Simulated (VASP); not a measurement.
These are PBEsol GGA, VASP's PBE PAW potentials (set 64) (plane waves; VASP) values and carry that method's errors.

VASP input:

### KPOINTS
```
Automatic mesh
0
Gamma
7 7 7
0 0 0
```

### INCAR
```
ALGO  =  Normal
EDIFF  =  1E-6
EDIFFG  =  -0.02
ENCUT  =  500
GGA  =  PS
IBRION  =  2
ISIF  =  3
ISMEAR  =  0
LASPH  =  .TRUE.
LCHARG  =  .FALSE.
LMAXMIX  =  4
LREAL  =  .FALSE.
LWAVE  =  .FALSE.
NELM  =  100
NSW  =  40
PREC  =  Accurate
PSTRESS  =  300
SIGMA  =  0.05
SYSTEM  =  CsCl
```

File POSCAR:
```
CsCl
1.0
  3.5778119723   0.0000000000   0.0000000000
  0.0000000000   3.5778119723   0.0000000000
  0.0000000000   0.0000000000   3.5778119723
Cs Cl
1 1
Cartesian
  0.0000000000   0.0000000000   0.0000000000
  1.7889059862   1.7889059862   1.7889059862
```

POTCAR, in this order: Cs_sv Cl (PBE.64 set). Program: vasp_std.

Energy and stress use the plane-wave basis of the starting cell. Unless said otherwise, spin-orbit coupling is left out, though it shifts the bands of the heavy elements here.

Problem. Estimate the energy per atom (σ→0), volume per atom, band gap (on the k-mesh).

Solution. 
- energy per atom (σ→0): -2.682 eV/atom
- band gap (on the k-mesh): 3.57 eV
- volume per atom: 21.07 Å^3/atom

**OSZICAR**
```
...
   3 F= 0.25256200E+01 E0= 0.25256200E+01  d E =-.122434E+00
       N       E                     dE             d eps       ncg     rms          rms(c)
DAV:   1    -0.536509140840E+01    0.20715E-01   -0.12266E-02   500   0.808E-01    0.137E-01
DAV:   2    -0.536461262946E+01    0.47878E-03   -0.69136E-04   488   0.186E-01    0.529E-02
DAV:   3    -0.536449688967E+01    0.11574E-03   -0.32239E-04   492   0.121E-01    0.289E-02
DAV:   4    -0.536449655784E+01    0.33183E-06   -0.12566E-05   540   0.286E-02    0.820E-03
DAV:   5    -0.536449707991E+01   -0.52208E-06   -0.18807E-06   384   0.105E-02
   4 F= 0.25254534E+01 E0= 0.25254534E+01  d E =-.122600E+00
```

The compound is CsCl in the CsCl type structure. This run relaxes it under an external pressure of 30 GPa. Symmetry was kept, so distortions that lower it aren't found.
